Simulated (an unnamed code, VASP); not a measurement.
# Tc (Tc(10-10)) in two plane-wave programs

Wanted: the spread between two codes on one cell, functional and k mesh.

Calculated with the unnamed code; plane waves, with VASP 6.6.1 beside it; single point at PBEsol.

In doubt: too few empty bands were carried, so the values of those runs are not to be relied on.

## Step 1: The starting structure

The cell holds 12 atoms: 12 Tc. Its edges and angles: a = 2.718 Å, b = 4.344 Å, c = 27.553 Å, α = 90.0°, β = 90.0°, γ = 90.0°. It derives from Tc. As first built, before any earlier steps moved the atoms (in the runner's words): 12 layers of hcp Tc, cut at this functional's lattice. Vacuum lies along c.

Structure file:

```cif
data_structure
_symmetry_space_group_name_H-M 'P 1'
_symmetry_Int_Tables_number 1
_cell_length_a 2.7178
_cell_length_b 4.3441
_cell_length_c 27.5531
_cell_angle_alpha 90.000
_cell_angle_beta 90.000
_cell_angle_gamma 90.000
_cell_volume 325.31
loop_
_atom_site_label
_atom_site_type_symbol
_atom_site_fract_x
_atom_site_fract_y
_atom_site_fract_z
_atom_site_occupancy
Tc1 Tc 0.00000 0.00000 0.27664 1
Tc2 Tc 0.50000 0.00000 0.35695 1
Tc3 Tc 0.50000 0.50000 0.30149 1
Tc4 Tc 0.00000 0.00000 0.44342 1
Tc5 Tc 0.00000 0.50000 0.38539 1
Tc6 Tc 0.50000 0.00000 0.52887 1
Tc7 Tc 0.50000 0.50000 0.47113 1
Tc8 Tc 0.00000 0.00000 0.61461 1
Tc9 Tc 0.00000 0.50000 0.55658 1
Tc10 Tc 0.50000 0.00000 0.69851 1
Tc11 Tc 0.50000 0.50000 0.64305 1
Tc12 Tc 0.00000 0.50000 0.72336 1
```

## Step 2: unnamed code: single point, PBEsol

The unnamed code runs on its default PAW (the set named soft_2) files.

With cell and atoms fixed, the geometry can't cause a difference; cores, projectors, grids and the points listed under the comparison can.

input.yaml reads:

```yaml
crystal:
  lattice:
    - [2.7178253313, 0.0, 0.0]
    - [0.0, 4.3440897713, 0.0]
    - [0.0, 0.0, 27.5530974931]
  atoms:
    - { symbol: Tc, position: [0.0, 0.0, 0.2766399798] }
    - { symbol: Tc, position: [0.5, 0.0, 0.3569494001] }
    - { symbol: Tc, position: [0.5, 0.5, 0.3014947956] }
    - { symbol: Tc, position: [0.0, 0.0, 0.4434221539] }
    - { symbol: Tc, position: [0.0, 0.5, 0.3853916119] }
    - { symbol: Tc, position: [0.5, 0.0, 0.5288684382] }
    - { symbol: Tc, position: [0.5, 0.5, 0.4711315618] }
    - { symbol: Tc, position: [0.0, 0.0, 0.6146083881] }
    - { symbol: Tc, position: [0.0, 0.5, 0.5565778461] }
    - { symbol: Tc, position: [0.5, 0.0, 0.6985052044] }
    - { symbol: Tc, position: [0.5, 0.5, 0.6430505999] }
    - { symbol: Tc, position: [0.0, 0.5, 0.7233600202] }
hamiltonian:
  xc: pbesol
  pseudopotentials: { kind: paw }
kpoints:
  mp_grid: { grid: [11, 7, 1] }
scf:
  occupations: { method: methfessel_paxton, width: 0.15 }
  n_extra_bands: 7
efield:
  axis: 3
  dipole_correction: true
  ramp_width: 0.04
output:
  forces: true
  eigenvalues: true
  write_density: true
  write_potential: true
  elf: true
  volumetric_format: npy
```

Command:

```sh
dft run input.yaml --threads 4 --pin off --max-ram 9216MiB --backend cpu --events-out ev --progress --plain --runs-dir out
```

Numbers of over 12 decimals in the logs are rounded to 6 here.

Output:

```text
scf.n_extra_bands = 7 over 90 filled bands (N_el = 180.0): the run solves 97 bands
Engine: dft, aarch64-unknown-linux-gnu
Pseudopotentials: kind: paw
Pseudopotential: Tc, paw, valence charge 15, recommended cutoff 500 eV (normal), Tc.paw
Functional definition: PBEsol
  exchange = pbesol_x
  correlation = pbesol_c
Crystal: 12 atoms, lattice volume = 325.305 Å³
Basis set: ecut = 500 eV, 8191 PW (Γ), exchange–correlation on 40×64×432 points (8 copies of the dense FFT grid, shifted against one another)
Bands: 97, of which v1, the nominal top of the filled ones, is band 90 counted from 1 (89 counted from 0)
Symmetry: 4 space group operations
k-points: 24 of 77
Non-local potential: Tc, projectors of the file, l = 0: 3, l = 1: 3, l = 2: 2, l = 3: 2
PAW form: soft (Blöchl's): semilocal exchange-correlation on the pseudo side does not see the compensation charge
PAW frozen core: Tc, regenerated for the run's functional, and the local potential with it (the file was generated under x = pbe(κ = 0.804, μ = 0.219515), c = pbe(β = 0.066725))
PAW one-centre angular grid: Tc, 590 points (default); XC on 64 Gauss nodes
Initial density: superposition of atomic densities (neutral atoms: chi_scale 0, normalization atom)
Initial wavefunctions: pseudopotential atomic-orbital guess
Functional: x = pbesol(κ = 0.804, μ = 0.123457), c = pbesol(β = 0.046)
SCF iter   1: F=—  HF=-64055.083336 eV  |F-HF|=—  |Δ(HF+E_count)|=         —  Δρ=5.59e-2  dr2=1.44e2  ethr=3.10e-3  p=0.000 e·Å  D=3.31e-13 V/Å  ΔV_dip=-0.00 eV  dr2_dipole=1.64e-7  V_vac-E_F(+/−)=9.48/9.48 eV  ⟨swp⟩=9.2  Hψ=12249  notcnv=0
efield: sawtooth ramp at fractional position 0.9800 (placed from the atoms, in the widest stretch of the axis that holds none; the zero of the levels goes with the place), width 0.0400; the density the first Hamiltonian is built on has a dipole p = 0.000 e·Å; the dipole correction subtracts the counter field D = 3.31e-13 V/Å, which shifts the + side's vacuum level by -0.00 eV against the − side's; the planar-averaged density in the ramp window peaks in size at 6.5e-8 e/Å³
preconditioner: auto → LDOS  [metal: Δε(μ)=0.002 eV  Ē_g=3.950 eV  σ=0.150 eV  W_gap=0.01  n_scr=68 (ndim 8)  ℏωp=18.9 eV  f_vac=0.432  D(μ)=11.75/eV (n_scr^D=78)  β→1.0]
SCF iter   2: F=—  HF=-64048.568559 eV  |F-HF|=—  |Δ(HF+E_count)|=    6.51e0  S|Δr|=    0.00e0  Δρ=2.99e-2  dr2=9.98e0  ethr=3.10e-3  p=0.000 e·Å  D=1.10e-5 V/Å  ΔV_dip=-0.00 eV  dr2_dipole=4.48e-8  V_vac-E_F(+/−)=4.11/4.11 eV  ⟨swp⟩=4.4  Hψ=5869  notcnv=0  defer=20
SCF iter   3: F=—  HF=-64048.006956 eV  |F-HF|=—  |Δ(HF+E_count)|=   5.62e-1  S|Δr|=    0.00e0  Δρ=8.89e-3  dr2=9.32e-1  ethr=3.10e-3  p=0.000 e·Å  D=3.72e-6 V/Å  ΔV_dip=-0.00 eV  dr2_dipole=2.26e-7  V_vac-E_F(+/−)=5.23/5.23 eV  ⟨swp⟩=3.1  Hψ=4044  notcnv=0  defer=16
SCF iter   4: F=—  HF=-64047.881932 eV  |F-HF|=—  |Δ(HF+E_count)|=   1.25e-1  S|Δr|=    0.00e0  Δρ=1.67e-3  dr2=1.25e-2  ethr=5.18e-4  p=-0.000 e·Å  D=-1.03e-5 V/Å  ΔV_dip=0.00 eV  dr2_dipole=2.10e-8  V_vac-E_F(+/−)=4.80/4.80 eV  ⟨swp⟩=2.9  Hψ=3973  notcnv=0  defer=10
SCF iter   5: F=—  HF=-64047.878572 eV  |F-HF|=—  |Δ(HF+E_count)|=   3.36e-3  S|Δr|=    0.00e0  Δρ=6.29e-4  dr2=2.38e-3  ethr=6.93e-6  p=-0.000 e·Å  D=-1.70e-6 V/Å  ΔV_dip=0.00 eV  dr2_dipole=3.22e-8  V_vac-E_F(+/−)=4.67/4.67 eV  ⟨swp⟩=3.2  Hψ=4985  notcnv=0  defer=10
SCF iter   6: F=—  HF=-64047.878285 eV  |F-HF|=—  |Δ(HF+E_count)|=   2.87e-4  S|Δr|=    0.00e0  Δρ=1.52e-4  dr2=9.00e-5  ethr=1.32e-6  p=-0.000 e·Å  D=-5.72e-7 V/Å  ΔV_dip=0.00 eV  dr2_dipole=2.52e-9  V_vac-E_F(+/−)=4.63/4.63 eV  ⟨swp⟩=2.5  Hψ=3858  notcnv=0  defer=10
SCF iter   7: F=—  HF=-64047.878902 eV  |F-HF|=—  |Δ(HF+E_count)|=   6.17e-4  S|Δr|=    0.00e0  Δρ=4.46e-5  dr2=1.05e-5  ethr=5.00e-8  p=-0.000 e·Å  D=-3.40e-7 V/Å  ΔV_dip=0.00 eV  dr2_dipole=4.18e-10  V_vac-E_F(+/−)=4.62/4.62 eV  ⟨swp⟩=3.2  Hψ=5009  notcnv=0  defer=10
SCF iter   8: F=—  HF=-64047.878905 eV  |F-HF|=—  |Δ(HF+E_count)|=   3.19e-6  S|Δr|=    0.00e0  Δρ=1.32e-5  dr2=7.88e-7  ethr=5.82e-9  p=-0.000 e·Å  D=-2.62e-7 V/Å  ΔV_dip=0.00 eV  dr2_dipole=2.77e-12  V_vac-E_F(+/−)=4.61/4.61 eV  ⟨swp⟩=3.1  Hψ=4672  notcnv=0  defer=10
SCF iter   9: F=-64047.878905 eV  HF=-64047.878905 eV  |F-HF|=3.27e-9  |Δ(HF+E_count)|=   1.06e-7  S|Δr|=    0.00e0  Δρ=3.91e-6  dr2=6.49e-8  ethr=5.56e-11  p=-0.000 e·Å  D=-1.50e-7 V/Å  ΔV_dip=0.00 eV  dr2_dipole=1.25e-12  V_vac-E_F(+/−)=4.61/4.61 eV  ⟨swp⟩=19.5  Hψ=24547  notcnv=0
WARN: the bands leave out some 1.343e-2 electrons a cell, over the threshold 1e-3 (by scf.eigensolver.empty_state_threshold): the first level above them, at 9.7061 eV, would hold 2.614e-1 of 2 at k-index 4, k = (0.0909, 0.0000, 0.0000) — raise scf.n_extra_bands (try 108 bands in all)
SCF 1 converged in 9 iterations: F = -64047.878905 eV  dr2 = 6.49e-8
  greatest PAW one-centre occupation: 0.990 electrons in one spin orbital (limit 2), on the Tc atom at site 2 (counted from 0), in its partial waves of l = 0
WARN: The output density's exchange-correlation potential varies sharply where the density is thin. Do not read a vacuum level from v_tot or v_xc, or from such a field of the output density. On a cell that repeats whose density bears no net charge and no dipole along the vacuum's axis use v_es (v_loc + v_h of the components); under efield.dipole_correction with no amplitude use v_es + v_field, which holds any externa [...]
SCF converged after 9 iterations
Stability not checked: this state was not tested for a lower state beside it, because cold or Methfessel-Paxton smearing, or corrected tetrahedra, fill the levels in a way that the test cannot read (fill_not_monotonic; see scf.lower_state_search)
Free energy (F): -64047.878905 eV
Harris-Foulkes:  -64047.878905 eV  (|F-HF|=3.27e-9)
Internal energy: -64047.876715 eV  (E = F + TS)
E sigma→0 (E₀):  -64047.878358 eV
Entropy (-TS):   -0.002190 eV (-0.182 meV/atom)
Fermi energy:    9.631308 eV
Dipole field:    D = 0.000001 V/Å  (p = 0.000002 e·Å, saw-weighted, corrected)
Work function:   Φ+ = 4.6094 eV   Φ− = 4.6094 eV
Levels:          The Fermi level and band energies are counted from a zero that moves with the ramp; work functions are not
--- Per-component energies (eV) ---
  E_band       = -2873.307755
  E_kinetic    = 7487.290025
  E_local      = -292213.251930  (includes V_loc(G=0)·N_el)
  E_nonlocal   = 3465.014647
  E_hartree    = 141689.651339
  E_xc         = -2854.165530
  E_vxc        = -3527.786738  (∫ρ·V_xc dr)
  E_paw        = -38635.912451  (= ΣΔE_a)
  E_vpaw       = -1463.912474  (= ΣTr[D̂ρ^β])
  E_aug_tail   = -0.000151  (compensation charges beyond the density's cutoff)
  E_efield     = 0.000000  (sawtooth field / dipole correction)
  E_vefield    = 0.000000  (∫n·V_field dr)
  E_ewald      = 117010.775203
  E_core_change = 2.722135  (= ΣΔE_core)
  E_smearing   = -0.002190  (= −TS)
  E_closure    = -0.000000  (closes the sum)
  Σ components = -64047.878905   (vs F -64047.878905, Δ=0.00e0)
--- Forces (eV/Å), atoms counted from 1 ---
  atom   1  Tc     0.00000000     0.00000000    -0.24920600
  atom   2  Tc     0.00000000     0.00000000     0.13636014
  atom   3  Tc     0.00000000     0.00000000    -0.09179797
  atom   4  Tc     0.00000000     0.00000000    -0.02928059
  atom   5  Tc     0.00000000     0.00000000     0.04014908
  atom   6  Tc     0.00000000     0.00000000    -0.01456657
  atom   7  Tc     0.00000000     0.00000000     0.01456496
  atom   8  Tc     0.00000000     0.00000000    -0.04014752
  atom   9  Tc     0.00000000     0.00000000     0.02928120
  atom  10  Tc     0.00000000     0.00000000     0.09179704
  atom  11  Tc     0.00000000     0.00000000    -0.13635913
  atom  12  Tc     0.00000000     0.00000000     0.24920499
  max |Σ_I F_I| component: 3.74e-7 eV/Å
--- Band table (eV; the first three rows and the last of 24) ---
  k-point 0: bands = [... 86 lower, 8.9169, 8.9882, 9.0072, 9.0609, 9.0818, 9.1855, 9.2858, 9.5615, ... 3 higher]
  k-point 1: bands = [... 86 lower, 9.1099, 9.1424, 9.2905, 9.3383, 9.5964, 9.6379, 9.6425, 9.8804, ... 3 higher]
  k-point 2: bands = [... 86 lower, 9.0257, 9.0603, 9.2416, 9.5859, 9.9290, 10.0647, 10.1039, 10.1064, ... 3 higher]
  k-point 23: bands = [... 86 lower, 9.9616, 10.0428, 10.1410, 10.2407, 10.3968, 10.4897, 10.8388, 10.9591, ... 3 higher]
```

It took 61 s on 4 threads of Arm Neoverse V1, shared host; peak memory 1.5 GiB; 3.9 min of CPU time.

Reading the cycles: dr2 is the Hartree energy of the density residual (eV), the measure of convergence; HF is the Harris–Foulkes estimate of the energy, which meets the free energy F at convergence.

[end of part 1 of 2]

[Lines on the potential files, build, host, timing and source positions are cut from VASP's logs without a mark.]

[Logs are printed without paths, hosts, clocks, repeated set-up lines and the standing remarks that a program may print on its own settings, such as how far it seeks lower states.]

[Hosts, paths, dates, database ids (printed as entryN), source tags and the programs' standing remarks are cut or masked in the printed files.]

[The remark on too few empty bands rests on warnings of the unnamed-code runs; the VASP runs of these pairs gave none.]
